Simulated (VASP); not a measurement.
Method: PBE GGA, VASP's PBE PAW potentials (set 64) (plane waves; VASP).

The input files of a VASP run:

**INCAR**
```
ALGO=Normal
EDIFF=1E-6
EDIFFG=-0.01
ENCUT=400
GGA=PE
IBRION=2
ISIF=3
ISMEAR=0
LASPH=.TRUE.
LCHARG=.FALSE.
LMAXMIX=4
LREAL=.FALSE.
LWAVE=.FALSE.
NELM=100
NSW=60
PREC=Accurate
SIGMA=0.05
SYSTEM=PbSe
```

File POSCAR:
```
PbSe
1
    0.0000000000     2.8728000000     2.8728000000
    2.8728000000     0.0000000000     2.8728000000
    2.8728000000     2.8728000000     0.0000000000
Pb Se
1 1
Direct
  0.0000000000   0.0000000000   0.0000000000
  0.5000000000   0.5000000000   0.5000000000
```

File KPOINTS:
```
Automatic mesh
0
Gamma
7 7 7
0 0 0
```

POTCAR, in this order: Pb_d Se (PBE.64 set). Program: vasp_std.

The resulting files:

File OUTCAR:
```
 ion  position               nearest neighbor table
   1  0.000  0.000  0.000-   2 2.87   2 2.87   2 2.87   2 2.87   2 2.87   2 2.87
   2  0.500  0.500  0.500-   1 2.87   1 2.87   1 2.87   1 2.87   1 2.87   1 2.87
  LATTYP: Found a face centered cubic cell.
 ALAT       =     5.7456000000
 Subroutine PRICEL returns:
 Original cell was already a primitive cell.
 Subroutine GETGRP returns: Found 48 space group operations
The static configuration has the point symmetry O_h .
The dynamic configuration has the point symmetry O_h .
 Subroutine INISYM returns: Found 48 space group operations
 Subroutine IBZKPT returns following result:
 Found     20 irreducible k-points:

 Following reciprocal coordinates:
            Coordinates               Weight
  0.000000  0.000000  0.000000      1.000000
  0.142857  0.000000  0.000000      8.000000
  0.285714  0.000000  0.000000      8.000000
  0.428571  0.000000  0.000000      8.000000
  0.142857  0.142857  0.000000      6.000000
  0.285714  0.142857  0.000000     24.000000
  0.428571  0.142857  0.000000     24.000000
 -0.428571  0.142857  0.000000     24.000000
 -0.285714  0.142857  0.000000     24.000000
 -0.142857  0.142857  0.000000     12.000000
  0.285714  0.285714  0.000000      6.000000
  0.428571  0.285714  0.000000     24.000000
 -0.428571  0.285714  0.000000     24.000000
 -0.285714  0.285714  0.000000     12.000000
  0.428571  0.428571  0.000000      6.000000
 -0.428571  0.428571  0.000000     12.000000
  0.428571  0.285714  0.142857     24.000000
 -0.428571  0.285714  0.142857     48.000000
 -0.428571  0.428571  0.142857     24.000000
 -0.285714  0.428571  0.142857     24.000000
   k-points           NKPTS =     20   k-points in BZ     NKDIM =     20   number of bands    NBANDS=     14
   number of dos      NEDOS =    301   number of ions     NIONS =      2
   total plane-waves  NPLWV =  21952
   dimension x,y,z NGX =    28 NGY =   28 NGZ =   28
   dimension x,y,z NGXF=    56 NGYF=   56 NGZF=   56
   ions per type =               1   1
   PREC   = accura    normal or accurate (medium, high low for compatibility)
   ISTART =      0    job   : 0-new  1-cont  2-samecut
   ICHARG =      2    charge: 1-file 2-atom 10-const
   ISPIN  =      1    spin polarized calculation?
   LNONCOLLINEAR =      F non collinear calculations
   LSORBIT =      F    spin-orbit coupling
   INIWAV =      1    electr: 0-lowe 1-rand  2-diag
   ENCUT  =  400.0 eV  29.40 Ry    5.42 a.u.   6.63  6.63  6.63*2*pi/ulx,y,z
   NELM   =    100;   NELMIN=  2; NELMDL= -5     # of ELM steps
   EDIFF  = 0.1E-05   stopping-criterion for ELM
   LREAL  =      F    real-space projection
   NLSPLINE    = F    spline interpolate recip. space projectors
   LMAXMIX     =    4 max onsite mixed and CHGCAR
   VOSKOWN=      0    Vosko Wilk Nusair interpolation
   EDIFFG = -.1E-01   stopping-criterion for IOM
   NSW    =     60    number of steps for IOM
   NBLOCK =      1;   KBLOCK =     60    inner block; outer block
   IBRION =      2    ionic relax: 0-MD 1-quasi-New 2-CG
   NFREE  =      1    steps in history (QN), initial steepest desc. (CG)
   ISIF   =      3    stress and relaxation
   ISYM   =      2    0-nonsym 1-usesym 2-fastsym
   TEIN   =    0.0    initial temperature
   TEBEG  =    0.0;   TEEND  =   0.0 temperature during run
   SMASS  =  -3.00    Nose mass-parameter (am)
   PSTRESS=    0.0 pullay stress
   NELECT =      20.0000    total number of electrons
   EFERMI =   0.00;   METHOD = LEGACY
   ISMEAR =     0;   SIGMA  =   0.05  broadening in eV -4-tet -1-fermi 0-gaus
   IALGO  =     38    algorithm
   LDIAG  =      T    sub-space diagonalisation (order eigenvalues)
   IMIX   =      4    mixing-type and parameters
     AMIX     =   0.40;   BMIX     =  1.00
     AMIX_MAG =   1.60;   BMIX_MAG =  1.00
...
```

File OSZICAR:
```
       N       E                     dE             d eps       ncg     rms          rms(c)
DAV:   1     0.145116223584E+03    0.14512E+03   -0.86607E+03   566   0.126E+03
DAV:   2     0.197122235524E+01   -0.14315E+03   -0.14005E+03   590   0.336E+02
DAV:   3    -0.760867721086E+01   -0.95799E+01   -0.94651E+01   746   0.940E+01
DAV:   4    -0.779803226997E+01   -0.18936E+00   -0.18931E+00   608   0.156E+01
DAV:   5    -0.780486561233E+01   -0.68333E-02   -0.68333E-02   786   0.278E+00    0.363E+00
DAV:   6    -0.761706314982E+01    0.18780E+00   -0.42302E-01   824   0.657E+00    0.225E+00
DAV:   7    -0.760873521777E+01    0.83279E-02   -0.11055E-01   692   0.218E+00    0.978E-01
DAV:   8    -0.761029223487E+01   -0.15570E-02   -0.10474E-02   674   0.147E+00    0.778E-02
DAV:   9    -0.761021362468E+01    0.78610E-04   -0.11750E-03   842   0.510E-01    0.575E-02
DAV:  10    -0.761023221162E+01   -0.18587E-04   -0.11745E-04   662   0.107E-01    0.182E-02
DAV:  11    -0.761023701469E+01   -0.48031E-05   -0.57607E-05   798   0.102E-01    0.177E-02
DAV:  12    -0.761023553656E+01    0.14781E-05   -0.38247E-06   662   0.160E-02    0.420E-03
DAV:  13    -0.761023535875E+01    0.17781E-06   -0.81836E-07   322   0.119E-02
   1 F= -.76102354E+01 E0= -.76102354E+01  d E =-.761024E+01
       N       E                     dE             d eps       ncg     rms          rms(c)
DAV:   1    -0.278493358294E+02   -0.20239E+02   -0.94465E+02   692   0.750E+02    0.229E+01
DAV:   2    -0.122807907319E+02    0.15569E+02   -0.52478E+01   590   0.107E+02    0.983E+00
DAV:   3    -0.805335096438E+01    0.42274E+01   -0.19089E+01   674   0.633E+01    0.159E+00
DAV:   4    -0.804628863921E+01    0.70623E-02   -0.47588E-01   620   0.733E+00    0.692E-01
DAV:   5    -0.802788527036E+01    0.18403E-01   -0.89737E-02   674   0.354E+00    0.346E-01
DAV:   6    -0.802559292063E+01    0.22923E-02   -0.77291E-03   698   0.143E+00    0.139E-01
DAV:   7    -0.802554846569E+01    0.44455E-04   -0.78693E-04   644   0.379E-01    0.250E-02
DAV:   8    -0.802554306112E+01    0.54046E-05   -0.75700E-05   716   0.138E-01    0.722E-03
DAV:   9    -0.802555141324E+01   -0.83521E-05   -0.13893E-05   584   0.345E-02    0.231E-03
DAV:  10    -0.802555128547E+01    0.12777E-06   -0.11555E-06   516   0.768E-03
   2 F= -.80255513E+01 E0= -.80255513E+01  d E =-.415316E+00
       N       E                     dE             d eps       ncg     rms          rms(c)
DAV:   1    -0.119880779965E+02   -0.39625E+01   -0.10431E+02   686   0.154E+02    0.108E+01
DAV:   2    -0.861947119530E+01    0.33686E+01   -0.75646E+00   686   0.607E+01    0.364E+00
DAV:   3    -0.817199245573E+01    0.44748E+00   -0.21448E+00   686   0.243E+01    0.747E-01
DAV:   4    -0.817965221442E+01   -0.76598E-02   -0.41859E-02   584   0.176E+00    0.398E-01
DAV:   5    -0.818240927098E+01   -0.27571E-02   -0.56666E-03   628   0.728E-01    0.121E-01
DAV:   6    -0.818241053429E+01   -0.12633E-05   -0.37522E-04   674   0.236E-01    0.283E-02
DAV:   7    -0.818239564917E+01    0.14885E-04   -0.26144E-05   698   0.685E-02    0.106E-02
DAV:   8    -0.818239294061E+01    0.27086E-05   -0.11881E-05   572   0.325E-02    0.411E-03
DAV:   9    -0.818239301233E+01   -0.71727E-07   -0.14303E-06   574   0.880E-03
   3 F= -.81823930E+01 E0= -.81823930E+01  d E =-.572158E+00
```

### OUTCAR
```
------------------------ aborting loop because EDIFF is reached ----------------------------------------
  FORCE on cell =-STRESS in cart. coord.  units (eV):
  Direction    XX          YY          ZZ          XY          YZ          ZX
  --------------------------------------------------------------------------------------
  Total        0.0075496      0.0075496      0.0075496      0.0000000      0.0000000      0.0000000
  in kB        0.2028944      0.2028944      0.2028944      0.0000000      0.0000000      0.0000000
  external PRESSURE =       0.2028944 kB  Pullay stress =       0.0000000 kB
  volume of cell :       59.62
      direct lattice vectors                 reciprocal lattice vectors
    -0.000000000  3.100590395  3.100590395    -0.161259611  0.161259611  0.161259611
     3.100590395 -0.000000000  3.100590395     0.161259611 -0.161259611  0.161259611
     3.100590395  3.100590395  0.000000000     0.161259611  0.161259611 -0.161259611
  FREE ENERGIE OF THE ION-ELECTRON SYSTEM (eV)
  ---------------------------------------------------
  free  energy   TOTEN  =        -8.1823930123 eV

  energy  without entropy=       -8.1823930123  energy(sigma->0) =       -8.18239301

 reached required accuracy - stopping structural energy minimisation
```
(Selected blocks of OUTCAR.)

File CONTCAR:
```
PbSe
   1.00000000000000
    -0.0000000000000000    3.1005903954409533    3.1005903954409533
     3.1005903954409533   -0.0000000000000000    3.1005903954409533
     3.1005903954409533    3.1005903954409533    0.0000000000000000
  Pb              Se
     1     1
Direct
     0.0000000000000000    0.0000000000000000    0.0000000000000000
     0.5000000000000000    0.5000000000000000    0.5000000000000000
```

Energy and stress use the plane-wave basis of the starting cell.

The structure was generated: PbSe was put into the rock salt type (Fm-3m), which need not be its known phase. This run relaxes it. Symmetry was kept, so distortions that lower it aren't found.
